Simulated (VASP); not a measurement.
Data:

```cif
data_SnTe
_chemical_formula_sum 'Sn1 Te1'
_space_group_name_H-M_alt 'P 1'
_space_group_IT_number 1
_cell_length_a 4.52863
_cell_length_b 4.52863
_cell_length_c 4.52863
_cell_angle_alpha 60.000
_cell_angle_beta 60.000
_cell_angle_gamma 60.000
loop_
_space_group_symop_operation_xyz
  'x, y, z'
loop_
_atom_site_label
_atom_site_type_symbol
_atom_site_fract_x
_atom_site_fract_y
_atom_site_fract_z
_atom_site_occupancy
Sn1 Sn 0.00000 0.00000 0.00000 1
Te1 Te 0.50000 0.50000 0.50000 1
```

These are PBE GGA, VASP's PBE PAW potentials (set 64) (plane waves; VASP) values and carry that method's errors. Numerical set-up: 480 eV cut-off, 8×8×8 Γ-centred mesh, Gaussian smearing of 0.050 eV, potentials Sn_d Te.

Each relaxation starts from this cell; other phases were not tried.

The cell is relaxed at 15 GPa. What happens?

The volume per atom goes from 32.84 to 26.26 Å³ (-20.0 %), and the conventional cubic cell (the start is given as the primitive one) becomes a = 5.9444 Å, b = 5.9444 Å, c = 5.9444 Å, α = 90.00°, β = 90.00°, γ = 90.00°, space group Fm-3m. The gap on the mesh is 0.04 eV before and after, but it changes from direct at L to indirect, and the smallest direct gap on the mesh rises to 0.16 eV. Spin–orbit coupling is left out and the mesh may miss the band edges, so gaps this small don't show whether the compressed crystal is a semiconductor or a semimetal.

Failed runs are left out, and for metals the shear rows, which the mesh's noise covers.

The compound is SnTe in the rock salt structure, which distorts at low temperature.
